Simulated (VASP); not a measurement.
OSZICAR of a VASP run on Mg3Sb2 (a-la2o3):

### OSZICAR
```
       N       E                     dE             d eps       ncg     rms          rms(c)
DAV:   1     0.480182489218E+02    0.48018E+02   -0.50893E+03   288   0.993E+02
DAV:   2    -0.106394494505E+02   -0.58658E+02   -0.54436E+02   348   0.136E+02
DAV:   3    -0.151039603527E+02   -0.44645E+01   -0.40765E+01   384   0.381E+01
DAV:   4    -0.152082939846E+02   -0.10433E+00   -0.10417E+00   352   0.586E+00
DAV:   5    -0.152097363668E+02   -0.14424E-02   -0.14423E-02   360   0.907E-01    0.437E+00
DAV:   6    -0.146979810444E+02    0.51176E+00   -0.71793E-01   328   0.390E+00    0.269E+00
DAV:   7    -0.145924469435E+02    0.10553E+00   -0.49387E-01   344   0.336E+00    0.104E+00
DAV:   8    -0.145915114047E+02    0.93554E-03   -0.29782E-02   316   0.101E+00    0.758E-02
DAV:   9    -0.145913148438E+02    0.19656E-03   -0.14811E-03   340   0.246E-01    0.380E-02
DAV:  10    -0.145913600885E+02   -0.45245E-04   -0.10890E-04   320   0.684E-02    0.332E-02
DAV:  11    -0.145913858032E+02   -0.25715E-04   -0.29484E-05   332   0.356E-02    0.407E-03
DAV:  12    -0.145913883145E+02   -0.25112E-05   -0.35105E-06   344   0.118E-02    0.219E-03
DAV:  13    -0.145913888938E+02   -0.57938E-06   -0.11061E-06   240   0.620E-03
   1 F= -.14591389E+02 E0= -.14590720E+02  d E =-.145914E+02
       N       E                     dE             d eps       ncg     rms          rms(c)
DAV:   1    -0.145921102428E+02   -0.72193E-03   -0.91444E-03   328   0.541E-01    0.648E-02
DAV:   2    -0.145918681479E+02    0.24209E-03   -0.55613E-04   324   0.141E-01    0.384E-02
DAV:   3    -0.145918110131E+02    0.57135E-04   -0.21047E-04   348   0.668E-02    0.914E-03
DAV:   4    -0.145918100266E+02    0.98652E-06   -0.58472E-06   320   0.172E-02
   2 F= -.14591810E+02 E0= -.14591172E+02  d E =-.421133E-03
       N       E                     dE             d eps       ncg     rms          rms(c)
DAV:   1    -0.145919519994E+02   -0.14099E-03   -0.33204E-03   328   0.327E-01    0.385E-02
DAV:   2    -0.145918658318E+02    0.86168E-04   -0.19920E-04   316   0.845E-02    0.226E-02
DAV:   3    -0.145918459192E+02    0.19913E-04   -0.75155E-05   344   0.399E-02    0.557E-03
DAV:   4    -0.145918458988E+02    0.20336E-07   -0.19895E-06   276   0.102E-02
   3 F= -.14591846E+02 E0= -.14591228E+02  d E =-.457005E-03
       N       E                     dE             d eps       ncg     rms          rms(c)
DAV:   1    -0.145918609669E+02   -0.15048E-04   -0.20861E-04   332   0.813E-02    0.102E-02
DAV:   2    -0.145918552261E+02    0.57408E-05   -0.13087E-05   328   0.217E-02    0.630E-03
DAV:   3    -0.145918532756E+02    0.19504E-05   -0.49127E-06   320   0.103E-02    0.137E-03
DAV:   4    -0.145918529668E+02    0.30880E-06   -0.12941E-07   168   0.264E-03
   4 F= -.14591853E+02 E0= -.14591229E+02  d E =-.464073E-03
       N       E                     dE             d eps       ncg     rms          rms(c)
DAV:   1    -0.145920100759E+02   -0.15680E-03   -0.37411E-03   328   0.403E-01    0.147E-02
DAV:   2    -0.145920131172E+02   -0.30413E-05   -0.20856E-04   324   0.895E-02    0.943E-03
DAV:   3    -0.145920082050E+02    0.49121E-05   -0.14155E-05   344   0.228E-02    0.352E-03
DAV:   4    -0.145920076415E+02    0.56351E-06   -0.18742E-06   240   0.873E-03
   5 F= -.14592008E+02 E0= -.14591386E+02  d E =-.154675E-03
```

Question: Which electronic solver shows in the log?

Answer: It is blocked Davidson (ALGO = Normal, or the opening steps of other solvers). The INCAR had ALGO = Normal.

Question: Can the final energy be trusted as converged?

Answer: The run converged. It stopped with EDIFF = 1E-6, NELM = 100, NSW = 60 and EDIFFG = -0.02 after 5 ionic steps (PBE GGA, plane waves, VASP's PBE PAW potentials (set 64)).

The compound is Mg3Sb2 in the a-la2o3 structure. This run relaxes it. Symmetry was kept, so distortions that lower it aren't found. The start is the result of an earlier pass.
